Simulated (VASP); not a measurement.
These are PBE GGA, VASP's PBE PAW potentials (set 64) (plane waves; VASP 6.6.1) values and carry that method's errors.

VASP input:

### POSCAR
```
Sn
1
   -2.9631240771     2.9631240771     1.6138802969
    2.9631240771    -2.9631240771     1.6138802969
    2.9631240771     2.9631240771    -1.6138802969
Sn
2
Direct
  0.2500000000   0.7500000000   0.5000000000
  1.0232359240   0.0232359240   1.0000000000
```

**KPOINTS**
```
Automatic mesh
0
Gamma
12 12 12
0 0 0
```

**INCAR**
```
ALGO = Normal
GGA = PE   # PBE
NELM = 100
LREAL = .False.   # projection in real space or not
SIGMA = 0.1
ISIF = 2   # forces and stress, cell fixed
ENCUT = 480   # plane-wave cut-off (eV)
LCHARG = .False.
LASPH = .True.   # aspherical one-centre terms
EDIFF = 1E-7
PREC = Accurate
LMAXMIX = 4   # l cut-off of mixed one-centre charges
LWAVE = .False.
ISMEAR = 1   # Methfessel-Paxton
SYSTEM = Sn
```

POTCAR, in this order: Sn_d (PBE.64 set). Program: vasp_std.

Unless said otherwise, spin-orbit coupling is left out, though it shifts the bands of the heavy elements here.

### Question
Predict the energy per atom (σ→0), band gap (on the k-mesh).

### Answer

```json
{
  "energy per atom (σ→0)": "-3.806 eV/atom",
  "band gap (on the k-mesh)": "none (metal, semimetal or under 0.01 eV)"
}
```

**OSZICAR**
```
...
DAV:   5    -0.762820242634E+01   -0.19581E-01   -0.19572E-01 13600   0.466E+00    0.220E+00
DAV:   6    -0.761426318193E+01    0.13939E-01   -0.34051E-02 13088   0.282E+00    0.123E+00
DAV:   7    -0.761141044616E+01    0.28527E-02   -0.20959E-02 13070   0.216E+00    0.162E-01
DAV:   8    -0.761139234410E+01    0.18102E-04   -0.19264E-03 11532   0.649E-01    0.356E-02
DAV:   9    -0.761140141794E+01   -0.90738E-05   -0.57718E-05 13076   0.799E-02    0.137E-02
DAV:  10    -0.761140015032E+01    0.12676E-05   -0.76444E-06 12520   0.395E-02    0.182E-03
DAV:  11    -0.761140020692E+01   -0.56601E-07   -0.32153E-07  9268   0.785E-03
   1 F= -.76114002E+01 E0= -.76113636E+01  d E =-.109789E-03
```

The compound is Sn in the beta structure. This cell was strained or had an atom moved on purpose.
